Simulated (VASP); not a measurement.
# CrO2: structure and properties in VASP, part 2 of 12

What structure and properties does optB86b-vdW + U give CrO2, and how near are they to the measured ones? The start is a cell from a database of measured crystal structures.

VASP 6.6.1, plane waves and PAW; the level of theory is named at each step.

So far. Step 2 (Magnetic start: ferromagnetic): The k-mesh is coarse for a metal. The PAW data sets were made with PBE, which is usual practice but a small mismatch for other functionals. At this level the cell is under a pressure of 7.1 GPa, so at these settings it is away from equilibrium.

### Step 2. Magnetic start: ferromagnetic (continued)

Level of this step: optB86b-vdW, DFT+U (Cr d 4 eV), spin-polarised from a ferromagnetic start; plane waves and PAW (Cr_pv, O) (VASP).

Force by atom:

| atom | x (eV/Å) | y (eV/Å) | z (eV/Å) | size |
| --- | --- | --- | --- | --- |
| Cr1 | 0.0000 | 0.0000 | 0.0000 | 0.0000 |
| Cr2 | 0.0000 | 0.0000 | 0.0000 | 0.0000 |
| O3 | -0.0581 | -0.0581 | 0.0000 | 0.0821 |
| O4 | 0.0581 | -0.0581 | 0.0000 | 0.0821 |
| O5 | 0.0581 | 0.0581 | 0.0000 | 0.0821 |
| O6 | -0.0581 | 0.0581 | 0.0000 | 0.0821 |

The run ends ferromagnetic with a largest moment of 2.37 μB, and the mesh shows no gap.

### Step 3. Magnetic start: antiferromagnetic within the cell

This step: optB86b-vdW, DFT+U (Cr d 4 eV), spin-polarised from an antiferromagnetic start; plane waves and PAW (Cr_pv, O) (VASP 6.6.1).

Next, a pattern with opposite moments.

INCAR

```
SYSTEM = CrO2
PREC = Accurate
ENCUT = 520
EDIFF = 1E-06
NELM = 100
ISMEAR = 0
SIGMA = 0.05
LREAL = .FALSE.
ALGO = Normal
GGA = MK
AGGAC = 0
LUSE_VDW = .TRUE.
PARAM1 = 0.1234
PARAM2 = 1
LASPH = .TRUE.
NBANDS = 33
ISPIN = 2
MAGMOM = 3 -3 0 0 0 0
LDAU = .TRUE.
LDAUTYPE = 2
LDAUL = 2 -1
LDAUU = 4 0
LDAUJ = 0 0
LDAUPRINT = 1
LMAXMIX = 4
LORBIT = 11
LWAVE = .FALSE.
LCHARG = .FALSE.
KPAR = 8
ISIF = 2
```

POSCAR

```
CrO2
1.0
    4.4210000000      0.0000000000      0.0000000000
    0.0000000000      4.4210000000      0.0000000000
    0.0000000000      0.0000000000      2.9170000000
Cr O
2 4
Direct
    0.0000000000      0.0000000000      0.0000000000
    0.5000000000      0.5000000000      0.5000000000
    0.3010000000      0.3010000000      0.0000000000
    0.1990000000      0.8010000000      0.5000000000
    0.6990000000      0.6990000000      0.0000000000
    0.8010000000      0.1990000000      0.5000000000
```

KPOINTS

```
Automatic mesh
0
Gamma
5 5 8
0 0 0
```

Potentials, in the order of the species: Cr_pv and O (PBE family, release 64).

Command:

```sh
$ mpirun -np 8 vasp_std
```

Output:

```text
[banner, memory and clock lines left out]
running    8 mpi-ranks, on    1 nodes
 distrk:  each k-point on    1 cores,    8 groups
 distr:  one band on    1 cores,    1 groups

 POSCAR found type information on POSCAR CrO
 POSCAR found :  2 types and       6 ions
 [... a notice as in an earlier step ...]

 [... a notice as in an earlier step ...]

 [... a notice as in an earlier step ...]

 LDA part: xc-table for (Slater+PW92), standard interpolation
 POSCAR, INCAR and KPOINTS ok, starting setup
 FFT: planning ... GRIDC
 FFT: planning ... GRID_SOFT
 FFT: planning ... GRID
 WAVECAR not read
 entering main loop
       N       E                     dE             d eps       ncg     rms          rms(c)
DAV:   1     0.620060618656E+03    0.62006E+03   -0.26305E+04  3960   0.164E+03
DAV:   2     0.852529647748E+01   -0.61154E+03   -0.56064E+03  4361   0.489E+02
DAV:   3    -0.449331949166E+02   -0.53458E+02   -0.52260E+02  4179   0.157E+02
DAV:   4    -0.460450473324E+02   -0.11119E+01   -0.11049E+01  4735   0.229E+01
DAV:   5    -0.460772339689E+02   -0.32187E-01   -0.32175E-01  5102   0.355E+00    0.423E+01
DAV:   6    -0.368066593120E+02    0.92706E+01   -0.87145E+01  4493   0.935E+01    0.334E+01
DAV:   7    -0.325098241796E+02    0.42968E+01   -0.28493E+01  4554   0.785E+01    0.179E+01
DAV:   8    -0.319948227508E+02    0.51500E+00   -0.34180E+00  4275   0.169E+01    0.887E+00
DAV:   9    -0.317376894701E+02    0.25713E+00   -0.96203E-01  5421   0.146E+01    0.394E+00
DAV:  10    -0.317987856257E+02   -0.61096E-01   -0.24994E-01  4670   0.583E+00    0.224E+00
DAV:  11    -0.318181889944E+02   -0.19403E-01   -0.36086E-02  4454   0.210E+00    0.124E+00
DAV:  12    -0.318233706563E+02   -0.51817E-02   -0.59018E-03  5042   0.678E-01    0.459E-01
DAV:  13    -0.318245384811E+02   -0.11678E-02   -0.90290E-04  4516   0.301E-01    0.226E-01
DAV:  14    -0.318248296276E+02   -0.29115E-03   -0.19041E-04  4734   0.123E-01    0.962E-02
DAV:  15    -0.318250119201E+02   -0.18229E-03   -0.66798E-05  4360   0.728E-02    0.573E-02
DAV:  16    -0.318250733475E+02   -0.61427E-04   -0.38879E-05  4198   0.807E-02    0.239E-02
DAV:  17    -0.318250754476E+02   -0.21000E-05   -0.17916E-05  4010   0.328E-02    0.115E-02
DAV:  18    -0.318250761813E+02   -0.73377E-06   -0.12009E-06  3025   0.813E-03
   1 F= -.31825076E+02 E0= -.31825076E+02  d E =-.157535E-07  mag=     0.0000
```

It took 52 s on 8 MPI ranks of Intel Xeon 6975P-C (Granite Rapids), shared host; peak memory 3.6 GiB.

From OUTCAR (step 3):

```text
 Found     30 irreducible k-points:

   k-points           NKPTS =     30   k-points in BZ     NKDIM =     30   number of bands    NBANDS=     33

   NELECT =      48.0000    total number of electrons

atom =   1  type =  1  l = 2

 onsite density matrix

spin component  1

  0.6171  0.0000  0.2632  0.0000  0.0000
  0.0000  0.6710  0.0000  0.2850  0.0000
  0.2632  0.0000  0.7559  0.0000  0.0000
  0.0000  0.2850  0.0000  0.6710  0.0000
  0.0000  0.0000  0.0000  0.0000  0.2735

spin component  2

  0.2683  0.0000 -0.1227  0.0000 -0.0000
  0.0000  0.2076  0.0000 -0.1153  0.0000
 -0.1227  0.0000  0.1415  0.0000 -0.0000
  0.0000 -0.1153  0.0000  0.2076  0.0000
 -0.0000  0.0000 -0.0000  0.0000  0.1588

 occupancies and eigenvectors

  o =  0.0669  v =  0.0000  0.0000  0.0000  0.0000  0.0000 -0.5200  0.0000 -0.8541  0.0000 -0.0000      0.0000  0.0000  0.0000  0.0000  0.0000  0.0000  0.0000  0.0000  0.0000  0.0000
  o =  0.0923  v =  0.0000  0.0000  0.0000  0.0000  0.0000 -0.0000 -0.7071 -0.0000 -0.7071  0.0000      0.0000  0.0000  0.0000  0.0000  0.0000  0.0000  0.0000  0.0000  0.0000  0.0000
  o =  0.1588  v =  0.0000  0.0000  0.0000  0.0000  0.0000 -0.0000  0.0000 -0.0000  0.0000  1.0000      0.0000  0.0000  0.0000  0.0000  0.0000  0.0000  0.0000  0.0000  0.0000  0.0000
  o =  0.2735  v =  0.0000 -0.0000 -0.0000  0.0000  1.0000  0.0000  0.0000  0.0000  0.0000  0.0000      0.0000  0.0000  0.0000  0.0000  0.0000  0.0000  0.0000  0.0000  0.0000  0.0000
  o =  0.3228  v =  0.0000  0.0000  0.0000  0.0000  0.0000  0.0000 -0.7071 -0.0000  0.7071 -0.0000      0.0000  0.0000  0.0000  0.0000  0.0000  0.0000  0.0000  0.0000  0.0000  0.0000
  o =  0.3430  v =  0.0000  0.0000  0.0000  0.0000  0.0000 -0.8541 -0.0000  0.5200  0.0000 -0.0000      0.0000  0.0000  0.0000  0.0000  0.0000  0.0000  0.0000  0.0000  0.0000  0.0000
  o =  0.3860  v =  0.0000  0.7071  0.0000 -0.7071  0.0000  0.0000  0.0000  0.0000  0.0000  0.0000      0.0000  0.0000  0.0000  0.0000  0.0000  0.0000  0.0000  0.0000  0.0000  0.0000
  o =  0.4143  v = -0.7921  0.0000  0.6104  0.0000  0.0000  0.0000  0.0000  0.0000  0.0000  0.0000      0.0000  0.0000  0.0000  0.0000  0.0000  0.0000  0.0000  0.0000  0.0000  0.0000
  o =  0.9560  v =  0.0000 -0.7071  0.0000 -0.7071 -0.0000  0.0000  0.0000  0.0000  0.0000  0.0000      0.0000  0.0000  0.0000  0.0000  0.0000  0.0000  0.0000  0.0000  0.0000  0.0000
  o =  0.9587  v = -0.6104  0.0000 -0.7921  0.0000 -0.0000  0.0000  0.0000  0.0000  0.0000  0.0000      0.0000  0.0000  0.0000  0.0000  0.0000  0.0000  0.0000  0.0000  0.0000  0.0000

atom =   2  type =  1  l = 2

 onsite density matrix

spin component  1

  0.2683  0.0000  0.1227  0.0000  0.0000
  0.0000  0.2076  0.0000  0.1153  0.0000
  0.1227  0.0000  0.1415  0.0000  0.0000
  0.0000  0.1153  0.0000  0.2076  0.0000
  0.0000  0.0000  0.0000  0.0000  0.1588

spin component  2

  0.6171  0.0000 -0.2632  0.0000 -0.0000
  0.0000  0.6710  0.0000 -0.2850  0.0000
 -0.2632  0.0000  0.7559  0.0000  0.0000
  0.0000 -0.2850  0.0000  0.6710  0.0000
 -0.0000  0.0000  0.0000  0.0000  0.2735

 occupancies and eigenvectors

  o =  0.0669  v = -0.5200  0.0000  0.8541  0.0000 -0.0000  0.0000  0.0000  0.0000  0.0000  0.0000      0.0000  0.0000  0.0000  0.0000  0.0000  0.0000  0.0000  0.0000  0.0000  0.0000
  o =  0.0923  v =  0.0000  0.7071  0.0000 -0.7071  0.0000  0.0000  0.0000  0.0000  0.0000  0.0000      0.0000  0.0000  0.0000  0.0000  0.0000  0.0000  0.0000  0.0000  0.0000  0.0000
  o =  0.1588  v = -0.0000 -0.0000  0.0000  0.0000  1.0000  0.0000  0.0000  0.0000  0.0000  0.0000      0.0000  0.0000  0.0000  0.0000  0.0000  0.0000  0.0000  0.0000  0.0000  0.0000
  o =  0.2735  v =  0.0000  0.0000  0.0000  0.0000  0.0000  0.0000 -0.0000  0.0000  0.0000 -1.0000      0.0000  0.0000  0.0000  0.0000  0.0000  0.0000  0.0000  0.0000  0.0000  0.0000
  o =  0.3228  v =  0.0000 -0.7071  0.0000 -0.7071 -0.0000  0.0000  0.0000  0.0000  0.0000  0.0000      0.0000  0.0000  0.0000  0.0000  0.0000  0.0000  0.0000  0.0000  0.0000  0.0000
  o =  0.3430  v = -0.8541  0.0000 -0.5200  0.0000 -0.0000  0.0000  0.0000  0.0000  0.0000  0.0000      0.0000  0.0000  0.0000  0.0000  0.0000  0.0000  0.0000  0.0000  0.0000  0.0000
  o =  0.3860  v =  0.0000  0.0000  0.0000  0.0000  0.0000  0.0000  0.7071  0.0000  0.7071 -0.0000      0.0000  0.0000  0.0000  0.0000  0.0000  0.0000  0.0000  0.0000  0.0000  0.0000
  o =  0.4143  v =  0.0000  0.0000  0.0000  0.0000  0.0000 -0.7921 -0.0000 -0.6104  0.0000 -0.0000      0.0000  0.0000  0.0000  0.0000  0.0000  0.0000  0.0000  0.0000  0.0000  0.0000
  o =  0.9560  v =  0.0000  0.0000  0.0000  0.0000  0.0000  0.0000  0.7071  0.0000 -0.7071 -0.0000      0.0000  0.0000  0.0000  0.0000  0.0000  0.0000  0.0000  0.0000  0.0000  0.0000
  o =  0.9587  v =  0.0000  0.0000  0.0000  0.0000  0.0000 -0.6104  0.0000  0.7921  0.0000  0.0000      0.0000  0.0000  0.0000  0.0000  0.0000  0.0000  0.0000  0.0000  0.0000  0.0000

 E-fermi :   5.3542

 spin component 1
 k-point     1 :       0.0000    0.0000    0.0000
  band No.  band energies     occupation
    ...
     20       2.7694      1.00000
     21       4.0349      1.00000
     22       4.4186      1.00000
     23       4.4562      1.00000
     24       4.9677      1.00000
     25       5.6361      0.00000
     26       6.8445      0.00000
     27       7.5752      0.00000
     28       7.9170      0.00000
     29       8.3710      0.00000
    ...

 k-point     2 :       0.2000    0.0000    0.0000
  band No.  band energies     occupation
    ...
     20       2.9172      1.00000
     21       3.7311      1.00000
     22       4.0500      1.00000
     23       4.1298      1.00000
     24       4.7925      1.00000
     25       5.9431      0.00000
     26       7.4205      0.00000
     27       7.8397      0.00000
     28       8.0384      0.00000
     29       8.2579      0.00000
    ...

 k-point     3 :       0.4000    0.0000    0.0000
  band No.  band energies     occupation
    ...
     20       2.9442      1.00000
     21       3.1993      1.00000
     22       3.9953      1.00000
     23       4.1499      1.00000
     24       4.3491      1.00000
     25       6.2975      0.00000
     26       7.8918      0.00000
     27       8.0197      0.00000
     28       8.4402      0.00000
     29       8.7287      0.00000
    ...

 k-point     4 :       0.2000    0.2000    0.0000
  band No.  band energies     occupation
    ...
     20       3.0637      1.00000
     21       3.2916      1.00000
     22       3.7876      1.00000
     23       4.3171      1.00000
     24       4.6050      1.00000
     25       6.2322      0.00000
     26       7.5733      0.00000
     27       7.7878      0.00000
     28       8.1440      0.00000
     29       8.2241      0.00000
    ...

Total vdW correction in eV:      8.5815626

  Total        1.4843152      1.4843152      3.5121979      0.0000000      0.0000000      0.0000000
  in kB       41.7118305     41.7118305     98.6988516      0.0000000      0.0000000      0.0000000
  external PRESSURE =      60.7075042 kB  Pullay stress =       0.0000000 kB

 POSITION                                       TOTAL-FORCE (eV/Angst)
 -----------------------------------------------------------------------------------
      0.00000      0.00000      0.00000        -0.000000     -0.000000      0.000000
      2.21050      2.21050      1.45850        -0.000000     -0.000000      0.000000
      1.33072      1.33072      0.00000        -0.226248     -0.226248      0.000000
      0.87978      3.54122      1.45850         0.226248     -0.226248      0.000000
      3.09028      3.09028      0.00000         0.226248      0.226248     -0.000000
      3.54122      0.87978      1.45850        -0.226248      0.226248     -0.000000
 -----------------------------------------------------------------------------------
    total drift:                                0.000000      0.000000      0.000000

  FREE ENERGIE OF THE ION-ELECTRON SYSTEM (eV)
  ---------------------------------------------------
  free  energy   TOTEN  =       -31.8250761813 eV

  energy  without entropy=      -31.8250761656  energy(sigma->0) =      -31.82507617

Total vdW correction in eV:      8.5816864

 total charge
# of ion       s       p       d       tot
------------------------------------------
    1        0.368   6.480   3.936  10.783
    2        0.368   6.480   3.936  10.783
    3        1.564   3.487   0.000   5.051
    4        1.564   3.487   0.000   5.051
    5        1.564   3.487   0.000   5.051
    6        1.564   3.487   0.000   5.051
--------------------------------------------------
tot          6.993  26.906   7.872  41.771

 magnetization (x)
# of ion       s       p       d       tot
------------------------------------------
    1        0.009   0.018   2.002   2.029
    2       -0.009  -0.018  -2.002  -2.029
    3        0.000  -0.018   0.000  -0.018
    4       -0.000   0.018   0.000   0.018
    5        0.000  -0.018   0.000  -0.018
    6       -0.000   0.018   0.000   0.018
--------------------------------------------------
tot          0.000   0.000   0.000   0.000

[... 8 parts as in an earlier step ...]

[... 7 further parts left out ...]
```

The gap is read on the k-mesh alone, so it is an upper bound where the band edges lie off the mesh, and a coarse mesh can show a gap where there is none. At this level the cell is under a pressure of 6.1 GPa, so at these settings it is away from equilibrium.

Numbers from this step:

* SCF cycles: 18
* bands: 33
* free energy (TOTEN): -31.83 eV
* Fermi energy: 5.354 eV
* pressure: 6.071 GPa
* metallic, judged on the points sampled: no
* valence top at k: 0, 0, 0.5
* conduction bottom at k: 0.4, 0, 0.5
* least direct gap at k: 0, 0, 0
* gap on the k-mesh: 0.3256 eV
* least direct gap on the k-mesh: 0.6684 eV

Spin moment in the PAW sphere by atom:

```
atom  spin moment in the PAW sphere (μB)
 Cr1                                2.03
 Cr2                               -2.03
  O3                               -0.02
  O4                                0.02
  O5                               -0.02
  O6                                0.02
```

Force by atom:

| atom | x (eV/Å) | y (eV/Å) | z (eV/Å) | size |
| --- | --- | --- | --- | --- |
| Cr1 | 0.000 | 0.000 | 0.000 | 0.000 |
| Cr2 | 0.000 | 0.000 | 0.000 | 0.000 |
| O3 | -0.226 | -0.226 | 0.000 | 0.320 |
| O4 | 0.226 | -0.226 | 0.000 | 0.320 |
| O5 | 0.226 | 0.226 | 0.000 | 0.320 |
| O6 | -0.226 | 0.226 | 0.000 | 0.320 |

The energy lies +54.2 meV an atom from the first pattern. The run ends antiferromagnetic with a largest moment of 2.03 μB, and the mesh shows a gap of 0.33 eV.

(Part 2 of 12 ends here.)

[Lines on the potential files, build, host, timing and source positions are cut from VASP's logs without a mark.]

[Logs are printed without paths, hosts, clocks, repeated set-up lines and the standing remarks that a program may print on its own settings, such as how far it seeks lower states.]

[Hosts, paths, dates, database ids (printed as entryN), source tags and the programs' standing remarks are cut or masked in the printed files.]

[A measured line is paired with the nearest computed mode of its activity, which favours agreement.]

[In band tables of VASP the shares of atoms and orbitals are scaled to a sum of 1 inside the atoms' spheres.]
